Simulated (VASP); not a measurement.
# Be4Ni (P6/mmm) in VASP: settings compared

One crystal, Be4Ni, is run at these levels: revPBE+D3(BJ)+U, revPBE+U; tasks: relaxation of the atoms, band structure.

All numbers are computed with VASP 6.6.1; they aren't measurements. Logs are shortened: lines on timing, memory, paths and dates and some standing lists are left out, and cuts for length are marked.

## 1. The structure

The structure is hexagonal, space group P6/mmm (No. 191). The conventional cell has a = 3.542 Å, b = 3.542 Å, c = 3.729 Å, α = 90.00°, β = 90.00°, γ = 120.00°. Be (site symmetry mmm) has 4 Be at 1.77 Å and 2 Ni at 1.77 Å as nearest neighbours. Around Be (site symmetry 6/mmm) lie 2 Ni at 1.86 Å. Ni (site symmetry 6/mmm) is surrounded by 8 Be at 1.77 to 1.86 Å.

The cell was built by a generator and needn't be a form met in nature.

## 2. Relaxation of the atoms, revPBE+D3(BJ)+U, collinear spin, zero start

The input, run.py:

```python
from ase.calculators.vasp import Vasp
from ase.io import read

atoms = read('POSCAR')
calc = Vasp(
    directory='calc',
    xc='revpbe',
    pp='PBE',
    setups='minimal',
    prec='Accurate',
    encut=500,
    ediff=1e-06,
    ismear=0,
    sigma=0.05,
    lreal=False,
    lasph=True,
    nelm=100,
    algo='Normal',
    isif=2,
    lwave=False,
    lcharg=False,
    ispin=2,
    lorbit=11,
    lmaxmix=4,
    ldautype=2,
    ldauprint=1,
    ivdw=12,
    ibrion=2,
    nsw=40,
    ediffg=0.001,
    ldau_luj={'Ni': {'L': 2, 'U': 3.5, 'J': 0}},
    kpts=[9, 9, 7],
    gamma=True,
    nelect=18.5,
    magmom=[0.0, 0.0, 0.0, 0.0, 0.0],
)
atoms.calc = calc

print('energy (eV):', atoms.get_potential_energy())
print('free energy (eV):', atoms.get_potential_energy(force_consistent=True))
print('forces (eV/A):')
print(atoms.get_forces())
print('stress (eV/A^3, Voigt):', atoms.get_stress())
print('Fermi level (eV):', calc.get_fermi_level())
print('moment (muB):', atoms.get_magnetic_moment())
print('site moments (muB):', atoms.get_magnetic_moments())
print('cell (A, degrees):', atoms.cell.cellpar())
print('volume (A^3):', atoms.get_volume())
print('scaled positions:')
print(atoms.get_scaled_positions())
```

The input, POSCAR:

```
Be4Ni
1.0
    3.5422415200      0.0000000000      0.0000000000
   -1.7711207600      3.0676711400      0.0000000000
    0.0000000000      0.0000000000      3.7286888500
Be Ni
4 1
Direct
    0.5000000000      0.0000000000      0.5000000000
    0.0000000000      0.5000000000      0.5000000000
    0.5000000000      0.5000000000      0.5000000000
    0.0000000000      0.0000000000      0.0000000000
    0.0000000000      0.0000000000      0.5000000000
```

Potentials or basis: VASP PAW PBE potentials, release 64 (Be, Ni).

Run with:

```sh
$ python run.py
```

Log:

```text
energy (eV): -9.37212714
free energy (eV): -9.37287568
forces (eV/A):
[[-0.  0.  0.]
 [-0.  0.  0.]
 [-0.  0.  0.]
 [-0.  0.  0.]
 [ 0.  0.  0.]]
stress (eV/A^3, Voigt): [-0.8900994  -0.8900994  -0.18870922 -0.          0.          0.        ]
Fermi level (eV): 7.38331484
moment (muB): 6.3e-06
site moments (muB): [ 0.  0.  0.  0. -0.]
cell (A, degrees): [  3.54224152   3.54224152   3.72868885  90.          90.
 120.00000002]
volume (A^3): 40.51754414274116
scaled positions:
[[0.5 0.  0.5]
 [0.  0.5 0.5]
 [0.5 0.5 0.5]
 [0.  0.  0. ]
 [0.  0.  0.5]]
```

OUTCAR:

```text
ENCUT = 500.000000
   NELECT = 18.500000
   EDIFF = 1.00e-06
   EDIFFG = 1.00e-03
   GGA = RE
   PREC = Accurate
   IBRION = 2
   ISIF = 2
   ISMEAR = 0
   ISPIN = 2
   LORBIT = 11
   NELM = 100
   NSW = 40
   IVDW = 12
   LASPH = .TRUE.
   LREAL = .FALSE.
 IVDW          = 12

 ion  position               nearest neighbor table
   1  0.500  0.000  0.500-   2 1.77   3 1.77   3 1.77   2 1.77   5 1.77   5 1.77
   2  0.000  0.500  0.500-   1 1.77   5 1.77   5 1.77   1 1.77   3 1.77   3 1.77
   3  0.500  0.500  0.500-   1 1.77   5 1.77   1 1.77   5 1.77   2 1.77   2 1.77
   4  0.000  0.000  0.000-   5 1.86   5 1.86
   5  0.000  0.000  0.500-   2 1.77   3 1.77   2 1.77   3 1.77   1 1.77   1 1.77   4 1.86   4 1.86

  LATTYP: Found a hexagonal cell.
 ALAT       =     3.5422415200
 C/A-ratio  =     1.0526354087

  Lattice vectors:

 A1 = (   3.5422415200,   0.0000000000,   0.0000000000)
 A2 = (  -1.7711207600,   3.0676711400,   0.0000000000)
 A3 = (   0.0000000000,   0.0000000000,   3.7286888500)

Analysis of symmetry for initial positions (statically):
=====================================================================
 Subroutine PRICEL returns:
 Original cell was already a primitive cell.

 Routine SETGRP: Setting up the symmetry group for a
 hexagonal supercell.

 Subroutine GETGRP returns: Found 24 space group operations
 (whereof 24 operations were pure point group operations)
 out of a pool of 24 trial point group operations.

The static configuration has the point symmetry D_6h.

Analysis of symmetry for dynamics (positions and initial velocities):
=====================================================================
 Subroutine PRICEL returns:
 Original cell was already a primitive cell.

 Routine SETGRP: Setting up the symmetry group for a
 hexagonal supercell.

 Subroutine GETGRP returns: Found 24 space group operations
 (whereof 24 operations were pure point group operations)
 out of a pool of 24 trial point group operations.

The dynamic configuration has the point symmetry D_6h.

Analysis of structural, dynamic, and magnetic symmetry:
=====================================================================
 Subroutine PRICEL returns:
 Original cell was already a primitive cell.

 Routine SETGRP: Setting up the symmetry group for a
 hexagonal supercell.

 Subroutine GETGRP returns: Found 24 space group operations
 (whereof 24 operations were pure point group operations)
 out of a pool of 24 trial point group operations.

The overall configuration has the point symmetry D_6h.

 Subroutine INISYM returns: Found 24 space group operations
 (whereof 24 operations are pure point group operations),
 and found     1 'primitive' translations

----------------------------------------------------------------------------------------

                                     Primitive cell

[... 165 lines left out ...]
  o =  0.8772  v =  0.0000 -0.0000 -0.0000 -1.0000  0.0000  0.0000  0.0000  0.0000  0.0000  0.0000      0.0000  0.0000  0.0000  0.0000  0.0000  0.0000  0.0000  0.0000  0.0000  0.0000
  o =  0.8772  v =  0.0000  0.0000  0.0000  0.0000  0.0000  0.0000  1.0000 -0.0000  0.0000 -0.0000      0.0000  0.0000  0.0000  0.0000  0.0000  0.0000  0.0000  0.0000  0.0000  0.0000
  o =  0.8772  v =  0.0000  0.0000  0.0000  0.0000  0.0000  0.0000  0.0000  0.0000 -1.0000  0.0000      0.0000  0.0000  0.0000  0.0000  0.0000  0.0000  0.0000  0.0000  0.0000  0.0000
  o =  0.9164  v =  0.0000  0.0000  0.0000  0.0000  0.0000  0.0000 -0.0000 -1.0000 -0.0000 -0.0000      0.0000  0.0000  0.0000  0.0000  0.0000  0.0000  0.0000  0.0000  0.0000  0.0000
  o =  0.9164  v =  0.0000  0.0000 -1.0000  0.0000 -0.0000  0.0000  0.0000  0.0000  0.0000  0.0000      0.0000  0.0000  0.0000  0.0000  0.0000  0.0000  0.0000  0.0000  0.0000  0.0000
  o =  0.9172  v =  0.0000  0.0000  0.0000  0.0000  0.0000  0.0000 -0.0000  0.0000 -0.0000 -1.0000      0.0000  0.0000  0.0000  0.0000  0.0000  0.0000  0.0000  0.0000  0.0000  0.0000
  o =  0.9172  v =  0.0000  0.0000  0.0000  0.0000  0.0000  1.0000  0.0000  0.0000  0.0000  0.0000      0.0000  0.0000  0.0000  0.0000  0.0000  0.0000  0.0000  0.0000  0.0000  0.0000
  o =  0.9172  v =  1.0000  0.0000  0.0000  0.0000  0.0000  0.0000  0.0000  0.0000  0.0000  0.0000      0.0000  0.0000  0.0000  0.0000  0.0000  0.0000  0.0000  0.0000  0.0000  0.0000
  o =  0.9172  v =  0.0000 -0.0000  0.0000 -0.0000 -1.0000  0.0000  0.0000  0.0000  0.0000  0.0000      0.0000  0.0000  0.0000  0.0000  0.0000  0.0000  0.0000  0.0000  0.0000  0.0000

 number of electron      18.4999991 magnetization       0.0000063

 Free energy of the ion-electron system (eV)
  ---------------------------------------------------
  ext. energy  EPLUGINS =         0.00000000
  ---------------------------------------------------
  free energy    TOTEN  =        -5.43820219 eV

  energy without entropy =       -5.43670512  energy(sigma->0) =       -5.43745365

 E-fermi :   7.3833     XC(G=0): -11.0959

 val. band max:        7.3821427379   @ k =   0.0000   0.0000   0.4286
 cond. band min:       7.4121917021   @ k =   0.4444   0.1111   0.0000
 fundamental gap:      0.0300489643
 Fermi energy:         7.3833148354

 spin component 1

 k-point     1 :       0.0000    0.0000    0.0000
  band No.  band energies     occupation
      1      -2.8790      1.00000
      2       1.7383      1.00000
      3       1.9376      1.00000
      4       1.9376      1.00000
      5       2.8687      1.00000
      6       2.8687      1.00000
      7       3.7832      1.00000
      8       4.5092      1.00000
      9       6.4736      1.00000
     10       6.4736      1.00000
     11      10.9664      0.00000
     12      15.5255      0.00000
[... 745 lines left out ...]
      2       0.1782      1.00000
      3       0.6056      1.00000
      4       1.8335      1.00000
      5       1.9883      1.00000
      6       1.9883      1.00000
      7       2.9982      1.00000
      8       2.9982      1.00000
      9       7.4799      0.00314
     10       9.4246      0.00000
     11       9.4246      0.00000
     12      12.2446      0.00000
     13      12.2446      0.00000

 [... further k-points ...]

------------------------ aborting loop because EDIFF is reached ----------------------------------------

 Edisp (eV)   -3.93467

 E8    (eV) :    -2.5572

  FORCE on cell =-STRESS in cart. coord.  units (eV):
  Direction    XX          YY          ZZ          XY          YZ          ZX
  --------------------------------------------------------------------------------------
  -------------------------------------------------------------------------------------
  Total      36.06463    36.06463     7.64603     0.00000     0.00000    -0.00000
  in kB    1426.09645  1426.09645   302.34549     0.00000     0.00000    -0.00000
  external pressure =     1051.51 kB  Pullay stress =        0.00 kB

 VOLUME and BASIS-vectors are now :
 -----------------------------------------------------------------------------
  energy-cutoff  :      500.00
  volume of cell :       40.52
      direct lattice vectors                 reciprocal lattice vectors
     3.542241520  0.000000000  0.000000000     0.282307119  0.162990092  0.000000000
    -1.771120760  3.067671140  0.000000000     0.000000000  0.325980183  0.000000000
     0.000000000  0.000000000  3.728688850     0.000000000  0.000000000  0.268190788

 POSITION                                       TOTAL-FORCE (eV/Angst)
 -----------------------------------------------------------------------------------
      1.77112      0.00000      1.86434        -0.000000      0.000000      0.000000
     -0.88556      1.53384      1.86434        -0.000000      0.000000      0.000000
      0.88556      1.53384      1.86434        -0.000000      0.000000      0.000000
      0.00000      0.00000      0.00000        -0.000000      0.000000      0.000000
      0.00000      0.00000      1.86434         0.000000      0.000000      0.000000
 -----------------------------------------------------------------------------------
    total drift:                               -0.000000     -0.000000      0.000000

  FREE ENERGIE OF THE ION-ELECTRON SYSTEM (eV)
  ---------------------------------------------------
  free  energy   TOTEN  =        -9.3728756756 eV

  energy  without entropy=       -9.3713785989  energy(sigma->0) =       -9.37212714

 reached required accuracy - stopping structural energy minimisation

 total charge

# of ion       s       p       d       tot
------------------------------------------
    1        0.682   1.259   0.000   1.941
    2        0.682   1.259   0.000   1.941
    3        0.682   1.259   0.000   1.941
    4        0.505   0.688   0.000   1.193
    5        0.925   1.311   8.960  11.196
--------------------------------------------------
tot          3.475   5.776   8.960  18.211

 magnetization (x)

# of ion       s       p       d       tot
------------------------------------------
    1        0.000   0.000   0.000   0.000
    2        0.000   0.000   0.000   0.000
    3        0.000   0.000   0.000   0.000
    4       -0.000   0.000   0.000   0.000
    5       -0.000   0.000  -0.000  -0.000
--------------------------------------------------
tot         -0.000   0.000  -0.000   0.000
```

INCAR:

```text
ENCUT = 500.000000
NELECT = 18.500000
SIGMA = 0.050000
EDIFF = 1.00e-06
EDIFFG = 1.00e-03
ALGO = Normal
GGA = RE
PREC = Accurate
IBRION = 2
ISIF = 2
ISMEAR = 0
ISPIN = 2
LDAUPRINT = 1
LDAUTYPE = 2
LMAXMIX = 4
LORBIT = 11
NELM = 100
NSW = 40
IVDW = 12
MAGMOM = 5*0.0000
LASPH = .TRUE.
LCHARG = .FALSE.
LWAVE = .FALSE.
LREAL = .FALSE.
LDAU = .TRUE.
LDAUL = -1 2
LDAUU = 0.000 3.500
LDAUJ = 0.000 0.000
```

It took 25 s on 1 thread of Intel Xeon 6975P-C (Granite Rapids), shared host; peak memory 0.2 GiB.

The run converged, but some of its settings lie outside the range that counts as converged (typed here: EDIFFG = 0.001; NELECT = 18.500000), so its numbers aren't taken as properties of the crystal.

What came out:

| Quantity | Value |
| --- | --- |
| Free energy | -9.3729 eV |
| Band gap on the k mesh | none (metal or under the smearing width) |
| Net moment | 0.00 μB per cell |
| Valence electrons inside the program's atomic spheres | Be 1.94, 1.19; Ni 11.20 |
| Dispersion energy per atom | -0.787 eV |

Caveat: the cell is charged against a uniform background, so pressure and absolute levels hang on convention; the relaxation stopped at its first step, so nothing moved; the pressure on the cell as given is tens of GPa; the PAW data sets were made with another functional, which shifts forces and pressure a little; pairwise dispersion overbinds metals, which lowers pressure and volume; the U is typed as a test and isn't derived for this compound.

## 3. Band structure, revPBE+U, collinear spin, ferromagnetic start (atoms moved at random, drawn with an rms of 0.05 Å)

The input, INCAR:

```
SYSTEM = Be4Ni
PREC = Accurate ; ENCUT = 520
EDIFF = 1E-7 ; ISMEAR = 1
SIGMA = 0.2 ; LREAL = .False.
LASPH = .True. ; NELM = 120
ALGO = Normal ; ISIF = 2
LWAVE = .False. ; LCHARG = .False.
ISPIN = 2 ; MAGMOM = 0 0 0 0 1
LORBIT = 11 ; LMAXMIX = 4
LDAU = .True. ; LDAUTYPE = 2
LDAUL = -1 2 ; LDAUU = 0 1
LDAUJ = 0 0.5 ; LDAUPRINT = 1
GGA = RE
```

The input, KPOINTS:

```
Automatic mesh
0
Gamma
  9 9 7
  0 0 0
```

The input, POSCAR:

```
Be4Ni
1.0
    3.5422415200      0.0000000000      0.0000000000
   -1.7711207600      3.0676711400      0.0000000000
    0.0000000000      0.0000000000      3.7286888500
Be Ni
4 1
Cartesian
    1.7471309293     -0.0058868609      1.8679388811
   -0.9122919056      1.5428637262      1.8771561999
    0.9165656200      1.5202089748      1.8992449526
    0.0071996059     -0.0300417035      0.0291695329
   -0.0273691291      0.0475335643      1.8963291180
```

The input, KPOINTS_OPT:

```
path GMKGALHA,LM,KH
10
line-mode
reciprocal
 0.0000000000  0.0000000000  0.0000000000  G
 0.5000000000  0.0000000000  0.0000000000  M

 0.5000000000  0.0000000000  0.0000000000  M
 0.3333333333  0.3333333333  0.0000000000  K

 0.3333333333  0.3333333333  0.0000000000  K
 0.0000000000  0.0000000000  0.0000000000  G

 0.0000000000  0.0000000000  0.0000000000  G
 0.0000000000  0.0000000000  0.5000000000  A

 0.0000000000  0.0000000000  0.5000000000  A
 0.5000000000  0.0000000000  0.5000000000  L

 0.5000000000  0.0000000000  0.5000000000  L
 0.3333333333  0.3333333333  0.5000000000  H

 0.3333333333  0.3333333333  0.5000000000  H
 0.0000000000  0.0000000000  0.5000000000  A

 0.5000000000  0.0000000000  0.5000000000  L
 0.5000000000  0.0000000000  0.0000000000  M

 0.3333333333  0.3333333333  0.0000000000  K
 0.3333333333  0.3333333333  0.5000000000  H
```

Potentials or basis: VASP PAW PBE potentials, release 64 (Be, Ni).

Run with:

```sh
$ cat potpaw_PBE.64/Be/POTCAR potpaw_PBE.64/Ni/POTCAR > POTCAR
$ mpirun -np 1 vasp_std > vasp.out
```

Run time: 2.8 min. Hardware: 1 thread of Intel Xeon 6975P-C (Granite Rapids), shared host; peak memory 0.53 GiB.

The run converged. Its results:

```
Free energy                                           : -10.4748 eV
Pressure                                              : 107.2 GPa
Largest force                                         : 1.609 eV/Å
Band gap along the path                               : none (metal or under the smearing width)
Net moment                                            : 0.00 μB per cell
Valence electrons inside the program's atomic spheres : Be 1.89, 1.90, 1.14; Ni 10.94
```

Forces in eV/Å, atoms in the order of the input:
```
Be   0.224 -0.857 -0.148
Be   0.468  1.088 -0.062
Be  -0.837  1.365  0.159
Be   0.037 -0.071  0.059
Ni   0.107 -1.524 -0.008
```

Stress tensor (GPa, compression positive):
```
144.67   0.28   0.00
  0.28 143.39  -0.01
  0.00  -0.01  33.43
```

Levels at the corners of the path, in eV from the Fermi level:
Spin up:
| point | band 6 | band 7 | band 8 | band 9 | band 10 | band 11 | band 12 | band 13 |
| --- | --- | --- | --- | --- | --- | --- | --- | --- |
| Γ | -3.75 | -3.17 | -2.42 | -0.61 | -0.60 | 4.23 | 8.44 | 8.64 |
| M | -4.68 | -3.93 | -0.85 | 0.22 | 0.79 | 3.40 | 3.98 | 6.66 |
| M | -4.68 | -3.93 | -0.85 | 0.22 | 0.79 | 3.40 | 3.98 | 6.66 |
| K | -4.38 | -4.04 | -3.98 | 1.14 | 4.00 | 4.05 | 4.23 | 4.33 |
| K | -4.38 | -4.04 | -3.98 | 1.14 | 4.00 | 4.05 | 4.23 | 4.33 |
| Γ | -3.75 | -3.17 | -2.42 | -0.61 | -0.60 | 4.23 | 8.44 | 8.65 |
| Γ | -3.75 | -3.17 | -2.42 | -0.61 | -0.60 | 4.23 | 8.44 | 8.64 |
| A | -4.07 | -4.07 | -2.24 | 0.29 | 0.29 | 6.51 | 6.57 | 8.00 |
| A | -4.07 | -4.07 | -2.24 | 0.29 | 0.29 | 6.51 | 6.57 | 8.00 |
| L | -4.53 | -4.35 | -2.92 | -0.09 | 0.52 | 1.21 | 4.32 | 5.71 |
| L | -4.53 | -4.35 | -2.92 | -0.09 | 0.52 | 1.21 | 4.32 | 5.71 |
| H | -4.53 | -3.16 | -3.12 | -1.73 | 0.40 | 0.49 | 6.42 | 6.56 |
| H | -4.53 | -3.16 | -3.12 | -1.73 | 0.40 | 0.49 | 6.42 | 6.56 |
| A | -4.07 | -4.07 | -2.24 | 0.29 | 0.29 | 6.51 | 6.57 | 8.00 |
| L | -4.53 | -4.35 | -2.92 | -0.09 | 0.52 | 1.21 | 4.32 | 5.71 |
| M | -4.68 | -3.93 | -0.85 | 0.22 | 0.79 | 3.40 | 3.98 | 6.66 |
| K | -4.38 | -4.04 | -3.98 | 1.14 | 4.00 | 4.05 | 4.23 | 4.33 |
| H | -4.53 | -3.16 | -3.12 | -1.73 | 0.40 | 0.49 | 6.42 | 6.56 |
Spin down:
```tsv
point	band 5	band 6	band 7	band 8	band 9	band 10	band 11	band 12	band 13	band 14
Γ	-3.78	-3.75	-3.17	-2.42	-0.61	-0.60	4.23	8.44	8.64	9.02
M	-4.70	-4.68	-3.93	-0.85	0.22	0.79	3.40	3.98	6.66	7.94
M	-4.70	-4.68	-3.93	-0.85	0.22	0.79	3.40	3.98	6.66	7.94
K	-4.41	-4.38	-4.04	-3.98	1.14	4.00	4.05	4.23	4.33	7.37
K	-4.41	-4.38	-4.04	-3.98	1.14	4.00	4.05	4.23	4.33	7.36
Γ	-3.78	-3.75	-3.17	-2.42	-0.61	-0.60	4.23	8.44	8.64	9.04
Γ	-3.78	-3.75	-3.17	-2.42	-0.61	-0.60	4.23	8.44	8.64	9.04
A	-4.56	-4.07	-4.07	-2.24	0.29	0.29	6.51	6.57	8.00	8.02
A	-4.56	-4.07	-4.07	-2.24	0.29	0.29	6.51	6.57	8.00	8.02
L	-4.91	-4.53	-4.35	-2.92	-0.09	0.52	1.21	4.32	5.71	11.23
L	-4.91	-4.53	-4.35	-2.92	-0.09	0.52	1.21	4.32	5.71	11.25
H	-5.30	-4.53	-3.16	-3.12	-1.73	0.40	0.49	6.42	6.56	10.49
H	-5.30	-4.53	-3.16	-3.12	-1.73	0.40	0.49	6.42	6.56	10.50
A	-4.56	-4.07	-4.07	-2.24	0.29	0.29	6.51	6.57	8.00	8.02
L	-4.91	-4.53	-4.35	-2.92	-0.09	0.52	1.21	4.32	5.71	11.25
M	-4.70	-4.68	-3.93	-0.85	0.22	0.79	3.40	3.98	6.66	7.94
K	-4.41	-4.38	-4.04	-3.98	1.14	4.00	4.05	4.23	4.33	7.37
H	-5.30	-4.53	-3.16	-3.12	-1.73	0.40	0.49	6.42	6.56	10.49
```

Eigenvalues of the final occupation matrices:
```csv
site,spin,trace,eigenvalues
site 5 d,1,4.38,0.85 0.85 0.89 0.89 0.91
site 5 d,2,4.38,0.85 0.85 0.89 0.89 0.91
```

Caveat: the cell as given lies far from equilibrium; the potentials were made for another functional, which shifts forces and pressure; the U is typed as a test and isn't derived for this compound.

## 4. For comparison

An earlier run on the cell as given: functional PBE; potentials or basis VASP PAW PBE potentials, release 64 (Be, Ni); cutoff 520 eV; k mesh 9 × 9 × 7; occupations fermi-dirac, width 0.05 eV; collinear spin, ferromagnetic start; starting moments [0.0, 0.0, 0.0, 0.0, 1.0] μB.

* Pressure: 104.7 GPa
* Band gap on the k mesh: none (metal or under the smearing width)
* Net moment: 0.00 μB per cell
* Valence electrons inside the program's atomic spheres: Be 1.89, 1.15; Ni 10.92
